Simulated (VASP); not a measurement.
Here is the system:

```
CELL_PARAMETERS angstrom
      2.85732     0.00000     0.00000
      0.00000     2.85732     0.00000
      0.00000     0.00000     2.85732
ATOMIC_POSITIONS crystal
  Cr 0.00000 0.00000 0.00000
  Cr 0.50000 0.50000 0.50000
```
Starting moments (μB, in the order of the record's atoms Cr Cr): 1.0 -1.0.

These are PBE GGA, VASP's PBE PAW potentials (set 64) (plane waves; VASP) values and carry that method's errors. Numerical set-up: 480 eV cut-off, 12×12×12 Γ-centred mesh, first-order Methfessel-Paxton smearing of 0.10 eV, potentials Cr_pv.

Each relaxation starts from this cell; other phases were not tried. The cell is not at zero pressure: in this set-up it is already compressed, at about 1.25 GPa, so the volume changes below count from there.

Problem. The cell is relaxed at 2 GPa. What happens?

Solution. The volume per atom goes from 11.66 to 11.62 Å³ (-0.4 %), and the cell becomes a = b = c = 2.854 Å, α = β = γ = 90.00°, space group Im-3m.

Problem. The cell is relaxed at 30 GPa. What happens?

Solution. The volume per atom goes from 11.66 to 10.47 Å³ (-10.3 %), and the cell becomes a = b = c = 2.7561 Å, α = β = γ = 90.00°, space group Im-3m. The site moments, ±1.05 μB in the starting cell, vanish: the run ends non-magnetic.

Failed runs are left out, and for metals the shear rows, which the mesh's noise covers.

The compound is Cr in the bcc, AFM order structure. Every run starts from this antiferromagnetic order, which survives at 2 GPa but not at 30 GPa; other orders were not tried.
